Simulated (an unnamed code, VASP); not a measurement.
## Cross-check of LiBeI3 (perovskite type (invented)) between VASP and the unnamed code

Wanted: the spread between two codes on one cell, functional and k mesh. The cell is generated by rule, not measured, and may not be a known phase. The cell is taken from a series of runs on this material, whose earlier steps may have relaxed, scaled, displaced or heated it; both programs get it as it stands.

Program: the unnamed code. Level of theory: plane waves, with VASP 6.6.1 beside it; PBE. Results are calculated unless marked as measured.

## 1. The starting structure

It takes space group Pm-3m (No. 221, cubic). The conventional cell has a = 5.300 Å, b = 5.300 Å, c = 5.300 Å, α = 90.00°, β = 90.00°, γ = 90.00°. Li has 12 I at 3.75 Å nearest. Nearest to Be lie 6 I at 2.65 Å. I has 2 Be at 2.65 Å nearest. Farther neighbours and most contacts between anions are not listed.

As a file:

```cif
data_structure
_symmetry_space_group_name_H-M 'P 1'
_symmetry_Int_Tables_number 1
_cell_length_a 5.3000
_cell_length_b 5.3000
_cell_length_c 5.3000
_cell_angle_alpha 90.000
_cell_angle_beta 90.000
_cell_angle_gamma 90.000
_cell_volume 148.88
loop_
_atom_site_label
_atom_site_type_symbol
_atom_site_fract_x
_atom_site_fract_y
_atom_site_fract_z
_atom_site_occupancy
Li1 Li 0.00000 0.00000 0.00000 1
Be2 Be 0.50000 0.50000 0.50000 1
I3 I 0.50000 0.50000 0.00000 1
I4 I 0.50000 0.00000 0.50000 1
I5 I 0.00000 0.50000 0.50000 1
```

## 2. The unnamed code: relaxation of cell and atoms, PBE

The unnamed code runs on its default PAW (the set named soft_2) files.

The relaxed volume is the usual yardstick between codes: in a stiff, nearly cubic crystal its relative difference is about their pressure difference at one cell divided by the bulk modulus.

The input, input.yaml:

```yaml
crystal:
  lattice:
    - [5.3, 0.0, 0.0]
    - [0.0, 5.3, 0.0]
    - [0.0, 0.0, 5.3]
  atoms:
    - { symbol: Li, position: [0.0, 0.0, 0.0] }
    - { symbol: Be, position: [0.5, 0.5, 0.5] }
    - { symbol: I, position: [0.5, 0.5, 0.0] }
    - { symbol: I, position: [0.5, 0.0, 0.5] }
    - { symbol: I, position: [0.0, 0.5, 0.5] }
kpoints:
  mp_grid: { grid: [8, 8, 8] }
hamiltonian:
  xc: pbe
scf:
  occupations: { method: gaussian, width: 0.1 }
output:
  forces: true
  stress: true
  eigenvalues: true
relax:
  adjacent_minimum: "off"
  f_tol: 0.005
  max_steps: 80
  cell: { stress_tol: 0.05 }
```

Started as:

```console
$ dft run input.yaml --threads 4 --pin off --max-ram 9216MiB --backend cpu --events-out ev --progress --plain --runs-dir out
```

Numbers of over 12 decimals in the logs are rounded to 6 here.

The log of the run:

```text
Engine: dft, aarch64-unknown-linux-gnu
Pseudopotentials: kind: paw
Pseudopotential: Li, paw, valence charge 3, recommended cutoff 420 eV (normal), Li.paw
Pseudopotential: Be, paw, valence charge 2, recommended cutoff 420 eV (normal), Be.paw
Pseudopotential: I, paw, valence charge 17, recommended cutoff 420 eV (normal), I.paw
Functional definition: PBE
  parameter kappa = 0.804
  parameter beta = 0.066725
  exchange = pbe_x(kappa = kappa, mu = beta*pi^2/3)
  correlation = pbe_c(beta = beta)
Crystal: 5 atoms, lattice volume = 148.877 Å³
Basis set: ecut = 420 eV, 2945 PW (Γ), exchange–correlation on 72×72×72 points (8 copies of the dense FFT grid, shifted against one another)
Bands: 34, of which v1, the nominal top of the filled ones, is band 28 counted from 1 (27 counted from 0)
Symmetry: 48 space group operations
Space group: Pm-3m (ITA 221), of the structure as read, at distance tolerance 5.3e-5 Å
k-points: 35 of 512
Non-local potential: Li, projectors of the file, l = 0: 3, l = 1: 2, l = 2: 1
Non-local potential: Be, projectors of the file, l = 0: 2, l = 1: 2, l = 2: 1
Non-local potential: I, projectors of the file, l = 0: 2, l = 1: 2, l = 2: 2, l = 3: 2
PAW form: soft (Blöchl's): semilocal exchange-correlation on the pseudo side does not see the compensation charge
PAW one-centre angular grid: Li, 110 points (default); XC on 64 Gauss nodes
PAW one-centre angular grid: Be, 110 points (default); XC on 64 Gauss nodes
PAW one-centre angular grid: I, 590 points (default); XC on 64 Gauss nodes
Initial density: superposition of atomic densities (neutral atoms: chi_scale 0, normalization atom), corrected by the library's trained network
Initial wavefunctions: pseudopotential atomic-orbital guess
Functional: x = pbe(κ = 0.804, μ = 0.219515), c = pbe(β = 0.066725)
SCF iter   1: F=—  HF=-22837.656111 eV  |F-HF|=—  |Δ(HF+E_count)|=         —  Δρ=1.95e-3  dr2=1.12e-2  ethr=1.77e-3  ⟨swp⟩=11.1  Hψ=6152  notcnv=0
preconditioner: auto → Kerker (q_TF=auto, 2.318 Å⁻¹)  [metal: Δε(μ)=0.080 eV  Ē_g=9.042 eV  σ=0.100 eV  W_gap=0.40  n_scr=26 (ndim 8)  ℏωp=14.9 eV  f_vac=0.110  D(μ)=0.73/eV (n_scr^D=0)]
SCF iter   2: F=—  HF=-22837.654144 eV  |F-HF|=—  |Δ(HF+E_count)|=   1.97e-3  Δρ=1.17e-3  dr2=4.28e-3  ethr=2.00e-5  ⟨swp⟩=1.9  Hψ=1751  notcnv=0  defer=2
SCF iter   3: F=—  HF=-22837.653148 eV  |F-HF|=—  |Δ(HF+E_count)|=   9.96e-4  Δρ=1.57e-4  dr2=6.92e-5  ethr=7.64e-6  ⟨swp⟩=2.0  Hψ=1476  notcnv=0  defer=2
SCF iter   4: F=—  HF=-22837.653261 eV  |F-HF|=—  |Δ(HF+E_count)|=   1.13e-4  Δρ=6.26e-5  dr2=9.48e-6  ethr=1.24e-7  ⟨swp⟩=2.0  Hψ=1588  notcnv=0  defer=2
SCF iter   5: F=—  HF=-22837.653263 eV  |F-HF|=—  |Δ(HF+E_count)|=   2.58e-6  Δρ=1.86e-5  dr2=6.20e-7  ethr=1.69e-8  ⟨swp⟩=2.0  Hψ=1565  notcnv=0  defer=2
SCF iter   6: F=-22837.653264 eV  HF=-22837.653264 eV  |F-HF|=7.11e-8  |Δ(HF+E_count)|=   6.45e-7  Δρ=4.65e-6  dr2=5.11e-8  ethr=1.79e-10  ⟨swp⟩=11.4  Hψ=5481  notcnv=0
SCF 1 converged in 6 iterations: F = -22837.653264 eV  dr2 = 5.11e-8
  greatest PAW one-centre occupation: 1.000 electrons in one spin orbital (limit 2), on the Li atom at site 0 (counted from 0), in its partial waves of l = 0
relax step   1: F+E_penalty+E_count = -22837.65326411 eV  Δ(F+E_penalty+E_count) = +0.000e0 eV  max|allowed force component| = 3.107e-29 eV/Å  Δτ_max = 0.0000 Å  P = +1.993 GPa  Ω = 148.877 Å³  (6 SCF iters, dr2 threshold 1.00e-7 eV, accepted)
[...]
relax step   3: F+E_penalty+E_count = -22837.71477349 eV  Δ(F+E_penalty+E_count) = -7.622e-3 eV  max|allowed force component| = 4.858e-30 eV/Å  Δτ_max = 0.0000 Å  P = -0.065 GPa  Ω = 159.981 Å³  energy of the carried Pulay correction = -9.991e-4 eV  (5 SCF iters, dr2 threshold 5.00e-7 eV, accepted)
[...]
relax step   4: F+E_penalty+E_count = -22837.71489676 eV  Δ(F+E_penalty+E_count) = -1.233e-4 eV  max|allowed force component| = 1.645e-29 eV/Å  Δτ_max = 0.0000 Å  P = +0.002 GPa  Ω = 159.546 Å³  energy of the carried Pulay correction = -9.612e-4 eV  (5 SCF iters, dr2 threshold 1.05e-8 eV, accepted)
[...]
relax step   5: F+E_penalty+E_count = -22837.71577005 eV  Δ(F+E_penalty+E_count) = -8.733e-4 eV  max|allowed force component| = 6.804e-30 eV/Å  Δτ_max = 0.0000 Å  P = -0.000 GPa  Ω = 159.546 Å³  stress off target by 4.46e-4 GPa  SCF on the basis re-selected at this cell (its energy is not comparable with the rows above)  (8 SCF iters)
basis re-selected at this cell: Δ(F+E_penalty+E_count) = -8.733e-4 eV, ΔP = -0.003 GPa vs the last step (what re-selecting the basis moved, of the pressure what is left beyond the Pulay correction that the steps carried, after the strain that the cell walked since its last selection, with what the two solves' SCF thresholds leave and, on support functions, any second-order correction that the steps lacked; it is no measure of the basis error at this ecutwfc). The dense FFT grid was sized anew with the basis: this SCF ran on 40×40×40 points, the steps before it on 36×36×36, so part of this shift can come from that change (see relax.cell in the input reference). [rest of the remark cut]
SCF converged after 8 iterations
Free energy (F): -22837.715770 eV
Harris-Foulkes:  -22837.715770 eV  (|F-HF|=3.64e-11)
Internal energy: -22837.712373 eV  (E = F + TS)
E sigma→0 (E₀):  -22837.714071 eV
Entropy (-TS):   -0.003397 eV (-0.679 meV/atom)
Fermi energy:    4.929658 eV
--- Per-component energies (eV) ---
  E_band       = -1265.030288
  E_kinetic    = 603.261561
  E_local      = -6649.014265  (includes V_loc(G=0)·N_el)
  E_nonlocal   = -301.661409
  E_hartree    = 3381.951904
  E_xc         = -412.342613
  E_vxc        = -417.480116  (∫ρ·V_xc dr)
  E_paw        = -14529.181885  (= ΣΔE_a)
  E_vpaw       = -1264.039591  (= ΣTr[D̂ρ^β])
  E_aug_tail   = -0.000027  (compensation charges beyond the density's cutoff)
  E_ewald      = -4930.725639
  E_smearing   = -0.003397  (= −TS)
  E_closure    = -0.000000  (closes the sum)
  Σ components = -22837.715770   (vs F -22837.715770, Δ=0.00e0)
--- Forces (eV/Å), atoms counted from 1 ---
  atom   1  Li     0.00000000     0.00000000     0.00000000
  atom   2  Be     0.00000000    -0.00000000     0.00000000
  atom   3  I     -0.00000000    -0.00000000    -0.00000000
  atom   4  I      0.00000000    -0.00000000    -0.00000000
  atom   5  I     -0.00000000     0.00000000     0.00000000
  max |Σ_I F_I| component: 8.58e-30 eV/Å
--- Stress (GPa, compression-positive) ---
       -0.000446       0.000000       0.000000
        0.000000      -0.000446       0.000000
        0.000000       0.000000      -0.000446
  P = ⅓ Tr σ = -0.0004 GPa (-0.004 kbar)
--- Band table (eV; the first three rows and the last of 35) ---
  k-point 0: bands = [... 24 lower, 3.7123, 4.0674, 4.0674, 4.0674, 4.4775, 7.1907, 10.2402, 10.2402, ... 2 higher]
  k-point 1: bands = [... 24 lower, 3.6535, 3.6937, 4.0151, 4.0151, 4.8342, 7.4373, 10.1137, 10.2946, ... 2 higher]
  k-point 2: bands = [... 24 lower, 3.4062, 3.5198, 3.9713, 3.9713, 5.4796, 8.0042, 9.6379, 10.3745, ... 2 higher]
  k-point 34: bands = [... 24 lower, 4.0272, 4.9040, 4.9040, 4.9040, 6.9360, 7.6291, 7.6291, 7.6291, ... 2 higher]
--- Relaxed structure (4 steps of the walk, 4 accepted, 1 SCFs on fresh bases) ---
  F+E_penalty+E_count = -22837.71577005 eV   max|allowed force component| = 6.804e-30 eV/Å   (the final SCF, on the basis selected at the relaxed cell)
  cell:  # Å, volume = 159.5455 Å³
    - [5.423690, 0, 0]
    - [0, 5.423690, 0.0]
    - [0, 0.0, 5.423690]
  atoms:
    - { symbol: Li, position: [0, 0, 0] }
    - { symbol: Be, position: [0.5, 0.5, 0.5] }
    - { symbol: I, position: [0.5, 0.5, 0] }
    - { symbol: I, position: [0.5, 0, 0.5] }
    - { symbol: I, position: [0, 0.5, 0.5] }
```

Wall time 14 s (4 threads of Arm Neoverse V2, shared host); peak memory 0.56 GiB.

Reading the cycles: dr2 is the Hartree energy of the density residual (eV), the measure of convergence; HF is the Harris–Foulkes estimate of the energy, which meets the free energy F at convergence.

[end of part 1 of 2]

[Lines on the potential files, build, host, timing and source positions are cut from VASP's logs without a mark.]

[Logs are printed without paths, hosts, clocks, repeated set-up lines and the standing remarks that a program may print on its own settings, such as how far it seeks lower states.]

[Hosts, paths, dates, database ids (printed as entryN), source tags and the programs' standing remarks are cut or masked in the printed files.]

[VASP runs that did not converge can be left out without a line of their own.]
